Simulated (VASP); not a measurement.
A convergence study with VASP on Sn (diamond): one setting is varied, all else stays as given below, so the limit is that of these other settings.

```yaml
crystal:
  lattice:
    - [0.00000, 3.24450, 3.24450]
    - [3.24450, 0.00000, 3.24450]
    - [3.24450, 3.24450, 0.00000]
  atoms:
    - { symbol: Sn, position: [0.00000, 0.00000, 0.00000] }
    - { symbol: Sn, position: [0.25000, 0.25000, 0.25000] }
```

These are PBEsol GGA, VASP's PBE PAW potentials (set 64) (plane waves; VASP) values and carry that method's errors. The tightest run used: 550 eV cut-off, 12×12×12 Monkhorst-Pack mesh, Gaussian smearing of 0.050 eV, potentials Sn_d.

Question: The settings run are 1×1×1 mesh; 2×2×2 mesh; 3×3×3 mesh; 4×4×4 mesh; 5×5×5 mesh; 6×6×6 mesh; 7×7×7 mesh; 8×8×8 mesh; 9×9×9 mesh; 10×10×10 mesh; 11×11×11 mesh; 12×12×12 mesh. From which on does the stress (every component) stay within 0.2 GPa of the tightest run?

Answer: From 6×6×6 mesh on: it is off by 0.01 there and by no more than 0.2 in any finer run, while 5×5×5 mesh is off by 0.26.
| setting | E (eV/atom) | pressure (GPa) | irreducible k-points | difference judged (GPa) |
|---|---|---|---|---|
| 1×1×1 mesh | 3.6063 | 59.85 | 1 | 58.90 |
| 2×2×2 mesh | -4.1282 | 0.98 | 2 | 0.04 |
| 3×3×3 mesh | -3.9270 | 2.90 | 4 | 1.95 |
| 4×4×4 mesh | -4.2255 | 0.89 | 10 | 0.06 |
| 5×5×5 mesh | -4.1894 | 1.20 | 10 | 0.26 |
| 6×6×6 mesh | -4.2298 | 0.96 | 28 | 0.01 |
| 7×7×7 mesh | -4.2215 | 0.98 | 20 | 0.03 |
| 8×8×8 mesh | -4.2306 | 0.96 | 60 | 0.01 |
| 9×9×9 mesh | -4.2279 | 0.94 | 35 | 0.00 |
| 10×10×10 mesh | -4.2307 | 0.95 | 110 | 0.00 |
| 11×11×11 mesh | -4.2297 | 0.96 | 56 | 0.01 |
| 12×12×12 mesh | -4.2307 | 0.95 | 182 | 0.00 |

The compound is Sn in the diamond structure, grey tin, stable below 13 °C. The cell was not relaxed at this level.
